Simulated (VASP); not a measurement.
# BPt2 (Fm-3m) in VASP: a series of runs

The runs below take BPt2 through single point, with r2SCAN.

All numbers are computed with VASP 6.6.1; they aren't measurements. Logs are shortened: lines on timing, memory, paths and dates and some standing lists are left out, and cuts for length are marked.

## 1. The cell of the first run

Symmetry: Fm-3m, No. 225, cubic system. The conventional cell has a = 5.341 Å, b = 5.341 Å, c = 5.341 Å, α = 90.00°, β = 90.00°, γ = 90.00°. B (site symmetry m-3m) has 8 Pt at 2.31 Å within 3.1 Å. Pt (site symmetry -43m) has 4 B at 2.31 Å and 6 Pt at 2.67 Å within 3.1 Å.

## 2. Single point, r2SCAN

POSCAR reads:

```
BPt2
1.0
    0.0000000000      2.6704676158      2.6704676158
    2.6704676158      0.0000000000      2.6704676158
    2.6704676158      2.6704676158      0.0000000000
B Pt
1 2
Direct
    0.0000000000      0.0000000000      0.0000000000
    0.2500000000      0.2500000000      0.2500000000
    0.7500000000      0.7500000000      0.7500000000
```

INCAR.step1 reads:

```
SYSTEM = BPt2
PREC = Accurate
ENCUT = 520
ISMEAR = 0
SIGMA = 0.1
LREAL = .False.
LASPH = .True.
NELM = 100
NBANDS = 18
GGA = PE
ALGO = Normal
EDIFF = 1E-4
LWAVE = .True.
LCHARG = .False.
```

INCAR.step2 reads:

```
SYSTEM = BPt2
PREC = Accurate
ENCUT = 520
EDIFF = 1E-6
ISMEAR = 0
SIGMA = 0.1
LREAL = .False.
LASPH = .True.
NELM = 100
ALGO = Normal
ISIF = 2
LWAVE = .False.
LCHARG = .True.
METAGGA = R2SCAN
LMIXTAU = .True.
LELF = .True.
LVHAR = .True.
NBANDS = 18
ISTART = 1
```

KPOINTS reads:

```
Automatic mesh
0
Gamma
  6 6 6
  0 0 0
```

Potentials or basis: VASP PAW PBE potentials, release 64 (B, Pt).

Launch:

```bash
$ cat potpaw_PBE.64/B/POTCAR potpaw_PBE.64/Pt/POTCAR > POTCAR
$ cp INCAR.step1 INCAR
$ mpirun -np 1 vasp_std > vasp.out
$ cp INCAR.step2 INCAR
$ mpirun -np 1 vasp_std > vasp.out
```

OUTCAR:

```text
SYSTEM = BPt2
   PREC = Accurate
   ENCUT = 520
   EDIFF = 1E-6
   ISMEAR = 0
   LREAL = .False.
   LASPH = .True.
   NELM = 100
   ISIF = 2
   METAGGA = R2SCAN
   ISTART = 1

 ion  position               nearest neighbor table
   1  0.000  0.000  0.000-   3 2.31   3 2.31   3 2.31   2 2.31   3 2.31   2 2.31   2 2.31   2 2.31

   2  0.250  0.250  0.250-   1 2.31   1 2.31   1 2.31   1 2.31   3 2.67   3 2.67   3 2.67   3 2.67
                             3 2.67   3 2.67
   3  0.750  0.750  0.750-   1 2.31   1 2.31   1 2.31   1 2.31   2 2.67   2 2.67   2 2.67   2 2.67
                             2 2.67   2 2.67

  LATTYP: Found a face centered cubic cell.
 ALAT       =     5.3409352316

  Lattice vectors:

 A1 = (   0.0000000000,   2.6704676158,   2.6704676158)
 A2 = (   2.6704676158,   0.0000000000,   2.6704676158)
 A3 = (   2.6704676158,   2.6704676158,   0.0000000000)

Analysis of symmetry for initial positions (statically):
=====================================================================
 Subroutine PRICEL returns:
 Original cell was already a primitive cell.

 Routine SETGRP: Setting up the symmetry group for a
 face centered cubic supercell.

 Subroutine GETGRP returns: Found 48 space group operations
 (whereof 48 operations were pure point group operations)
 out of a pool of 48 trial point group operations.

The static configuration has the point symmetry O_h .

Analysis of symmetry for dynamics (positions and initial velocities):
=====================================================================
 Subroutine PRICEL returns:
 Original cell was already a primitive cell.

 Routine SETGRP: Setting up the symmetry group for a
 face centered cubic supercell.

 Subroutine GETGRP returns: Found 48 space group operations
 (whereof 48 operations were pure point group operations)
 out of a pool of 48 trial point group operations.

The dynamic configuration has the point symmetry O_h .

 Subroutine INISYM returns: Found 48 space group operations
 (whereof 48 operations are pure point group operations),
 and found     1 'primitive' translations

----------------------------------------------------------------------------------------

                                     Primitive cell

  volume of cell :      38.0883

  direct lattice vectors                    reciprocal lattice vectors
     0.000000000  2.670467616  2.670467616    -0.187233126  0.187233126  0.187233126
     2.670467616  0.000000000  2.670467616     0.187233126 -0.187233126  0.187233126
     2.670467616  2.670467616  0.000000000     0.187233126  0.187233126 -0.187233126

  length of vectors
     3.776611520  3.776611520  3.776611520     0.324297287  0.324297287  0.324297287

  position of ions in fractional coordinates (direct lattice)
     0.000000000  0.000000000  0.000000000
     0.250000000  0.250000000  0.250000000
     0.750000000  0.750000000  0.750000000

  ion indices of the primitive-cell ions
   primitive index   ion index
                 1           1
                 2           2
                 3           3

----------------------------------------------------------------------------------------

 KPOINTS: Automatic mesh

Automatic generation of k-mesh.
 Grid dimensions read from file:
 generate k-points for:    6    6    6

 Generating k-lattice:

  Cartesian coordinates                     Fractional coordinates (reciprocal lattice)
    -0.031205521  0.031205521  0.031205521     0.166666667  0.000000000  0.000000000
     0.031205521 -0.031205521  0.031205521     0.000000000  0.166666667  0.000000000
     0.031205521  0.031205521 -0.031205521     0.000000000  0.000000000  0.166666667

  Length of vectors
     0.054049548  0.054049548  0.054049548

  Shift w.r.t. Gamma in fractional coordinates (k-lattice)
     0.000000000  0.000000000  0.000000000

 Subroutine IBZKPT returns following result:
 ===========================================

 Found     16 irreducible k-points:

 Following reciprocal coordinates:
            Coordinates               Weight
  0.000000  0.000000  0.000000      1.000000
  0.166667  0.000000  0.000000      8.000000
  0.333333  0.000000  0.000000      8.000000
  0.500000  0.000000  0.000000      4.000000
  0.166667  0.166667  0.000000      6.000000
  0.333333  0.166667  0.000000     24.000000
[... 8 lines left out ...]
 -0.333333  0.333333  0.166667     24.000000
 -0.333333  0.500000  0.166667     12.000000
   k-points           NKPTS =     16   k-points in BZ     NKDIM =     16   number of bands    NBANDS=     18
   number of dos      NEDOS =    301   number of ions     NIONS =      3
   total plane-waves  NPLWV =  21952
   dimension x,y,z NGX =    28 NGY =   28 NGZ =   28
   dimension x,y,z NGXF=    56 NGYF=   56 NGZF=   56
   ions per type =               1   2
   NGX,Y,Z   is equivalent  to a cutoff of  12.33, 12.33, 12.33 a.u.
   NGXF,Y,Z  is equivalent  to a cutoff of  24.65, 24.65, 24.65 a.u.
 SYSTEM =  BPt2
   PREC   = accura    normal or accurate (medium, high low for compatibility)
   ISTART =      1    job   : 0-new  1-cont  2-samecut
   ICHARG =      0    charge: 1-file 2-atom 10-const
   ISPIN  =      1    spin polarized calculation?
   LNONCOLLINEAR =      F non collinear calculations
   LSORBIT =      F    spin-orbit coupling
   LASPH  =      T    aspherical Exc in radial PAW
   ENCUT  =  520.0 eV  38.22 Ry    6.18 a.u.   7.02  7.02  7.02*2*pi/ulx,y,z
   NELM   =    100;   NELMIN=  2; NELMDL=  0     # of ELM steps
   EDIFF  = 0.1E-05   stopping-criterion for ELM
   LREAL  =      F    real-space projection
   EDIFFG = 0.1E-04   stopping-criterion for IOM
   NSW    =      0    number of steps for IOM
   IBRION =     -1    ionic relax: 0-MD 1-quasi-New 2-CG
   NFREE  =      0    steps in history (QN), initial steepest desc. (CG)
   ISIF   =      2    stress and relaxation
   ISYM   =      2    0-nonsym 1-usesym 2-fastsym
   POTIM  = 0.5000    time-step for ionic-motion
   TEBEG  =    0.0;   TEEND  =   0.0 temperature during run
   PSTRESS=    0.0 pullay stress
   NELECT =      23.0000    total number of electrons
   NUPDOWN=      -1.0000    fix difference up-down
   EMIN   =  10.00;   EMAX   =-10.00  energy-range for DOS
   EFERMI =   0.00;   METHOD = LEGACY
   ISMEAR =     0;   SIGMA  =   0.10  broadening in eV -4-tet -1-fermi 0-gaus
   EFERMI_NEDOS =   21; number of points for ismear=-14 and -15
   IALGO  =     38    algorithm
   IMIX   =      4    mixing-type and parameters
     AMIX     =   0.40;   BMIX     =  1.00
     AMIX_MAG =   1.60;   BMIX_MAG =  1.00
  volume/ion in A,a.u.               =      12.70        85.68
  Fermi-wavevector in a.u.,A,eV,Ry     =   1.383737  2.614883 26.051446  1.914727
  Thomas-Fermi vector in A             =   2.508307
   LORBIT       =      0    0 simple, 1 ext, 2 COOP (PROOUT), +10 PAW based schemes
   METAGGA = R2SCAN    functional components
   LHFCALC =     F    Hartree Fock is set to
   AEXX    =    0.0000 exact exchange contribution
   IVDW    =     0    specifies the selected vdW correction
   LEPSILON=     F    determine dielectric tensor
   LRPA    =     F    only Hartree local field effects (RPA)
 non-spin polarized calculation
 Gauss-broadening in eV      SIGMA  =   0.10
  energy-cutoff  :      520.00
  volume of cell :       38.09
 maximum number of plane-waves:      1034
   NGX = 13   NGY = 13   NGZ = 13

 number of electron      22.9999998 magnetization

 Free energy of the ion-electron system (eV)
  ---------------------------------------------------
  ext. energy  EPLUGINS =         0.00000000
  ---------------------------------------------------
  free energy    TOTEN  =      -111.04840532 eV

  energy without entropy =     -111.03903912  energy(sigma->0) =     -111.04372222

 E-fermi :  10.1177     XC(G=0): -14.0745

 val. band max:       10.0955538700   @ k =   0.1667   0.0000   0.0000
 cond. band min:      10.9739318448   @ k =   0.5000   0.5000   0.0000
 fundamental gap:      0.8783779747
 Fermi energy:        10.1176744227

 k-point     1 :       0.0000    0.0000    0.0000
  band No.  band energies     occupation
      1      -2.4125      2.00000
      2       2.6935      2.00000
      3       2.6935      2.00000
      4       2.6935      2.00000
      5       3.4700      2.00000
      6       3.4700      2.00000
[... 10 lines left out ...]
     17      17.9500      0.00000
     18      17.9500      0.00000

 k-point     2 :       0.1667    0.0000    0.0000
  band No.  band energies     occupation
      1      -1.9347      2.00000
      2       2.7207      2.00000
      3       2.9571      2.00000
      4       2.9571      2.00000
      5       3.8179      2.00000
      6       3.8179      2.00000
[... 10 lines left out ...]
     17      19.3169      0.00000
     18      19.3169      0.00000

 k-point     3 :       0.3333    0.0000    0.0000
  band No.  band energies     occupation
      1      -0.7479      2.00000
      2       2.9144      2.00000
      3       3.6582      2.00000
      4       3.6582      2.00000
      5       4.8011      2.00000
      6       4.8011      2.00000
[... 10 lines left out ...]
     17      20.9740      0.00000
     18      20.9740      0.00000

 k-point     4 :       0.5000    0.0000    0.0000
  band No.  band energies     occupation
      1       0.0399      2.00000
      2       3.1854      2.00000
      3       4.2161      2.00000
      4       4.2161      2.00000
      5       5.9116      2.00000
      6       5.9116      2.00000
[... 207 lines left out ...]
      4       4.3188      2.00000
      5       5.0293      2.00000
      6       5.3847      2.00000
[... 10 lines left out ...]
     17      19.7405      0.00000
     18      22.9833      0.00000

 k-point    15 :      -0.3333    0.3333    0.1667
  band No.  band energies     occupation
      1       0.4131      2.00000
      2       3.1225      2.00000
      3       3.3271      2.00000
      4       4.4420      2.00000
      5       5.4570      2.00000
      6       5.5210      2.00000
[... 10 lines left out ...]
     17      20.2058      0.00000
     18      22.2521      0.00000

 k-point    16 :      -0.3333    0.5000    0.1667
  band No.  band energies     occupation
      1       0.5004      2.00000
      2       2.3382      2.00000
      3       3.6991      2.00000
      4       4.5699      2.00000
      5       4.7272      2.00000
      6       5.9222      2.00000
[... 10 lines left out ...]
     17      20.4491      0.00000
     18      21.8700      0.00000

------------------------ aborting loop because EDIFF is reached ----------------------------------------

  FORCE on cell =-STRESS in cart. coord.  units (eV):
  Direction    XX          YY          ZZ          XY          YZ          ZX
  --------------------------------------------------------------------------------------
  -------------------------------------------------------------------------------------
  Total        1.3749531      1.3749531      1.3749531      0.0000000      0.0000000     -0.0000000
  in kB       57.8371034     57.8371034     57.8371034      0.0000000      0.0000000     -0.0000000
  external PRESSURE =      57.8371034 kB  Pullay stress =       0.0000000 kB

 VOLUME and BASIS-vectors are now :
 -----------------------------------------------------------------------------
  energy-cutoff  :      520.00
  volume of cell :       38.09
      direct lattice vectors                 reciprocal lattice vectors
     0.000000000  2.670467616  2.670467616    -0.187233126  0.187233126  0.187233126
     2.670467616  0.000000000  2.670467616     0.187233126 -0.187233126  0.187233126
     2.670467616  2.670467616  0.000000000     0.187233126  0.187233126 -0.187233126

 POSITION                                       TOTAL-FORCE (eV/Angst)
 -----------------------------------------------------------------------------------
      0.00000      0.00000      0.00000         0.000000      0.000000      0.000000
      1.33523      1.33523      1.33523         0.000000      0.000000      0.000000
      4.00570      4.00570      4.00570        -0.000000     -0.000000     -0.000000
 -----------------------------------------------------------------------------------
    total drift:                                0.000000      0.000000      0.000000

  FREE ENERGIE OF THE ION-ELECTRON SYSTEM (eV)
  ---------------------------------------------------
  free  energy   TOTEN  =      -111.0484053213 eV

  energy  without entropy=     -111.0390391183  energy(sigma->0) =     -111.04372222
```

It took 96 s on 1 thread of AMD EPYC 7R43 (Zen 3), shared host; peak memory 0.13 GiB.

Results:

```
Free energy : -111.0484 eV
Pressure    : 5.8 GPa
```

Levels at points of the mesh, in eV from the Fermi level:
| k point | band 9 | band 10 | band 11 | band 12 | band 13 | band 14 | band 15 | band 16 |
| --- | --- | --- | --- | --- | --- | --- | --- | --- |
| (0.00, 0.00, 0.00) | -0.98 | 1.00 | 1.00 | 3.50 | 5.67 | 5.67 | 5.67 | 7.83 |
| (0.50, 0.00, 0.00) | -3.24 | -3.20 | -3.20 | -2.22 | 5.25 | 5.25 | 6.20 | 9.48 |
| (0.50, 0.50, 0.00) | -2.78 | -0.72 | -0.35 | -0.35 | 0.86 | 1.83 | 7.45 | 8.69 |

Caveat: the PAW data sets were made with another functional, which shifts forces and pressure a little; spin-orbit coupling is left out, which moves the levels of the heavy elements.

[end of part 1 of 2]
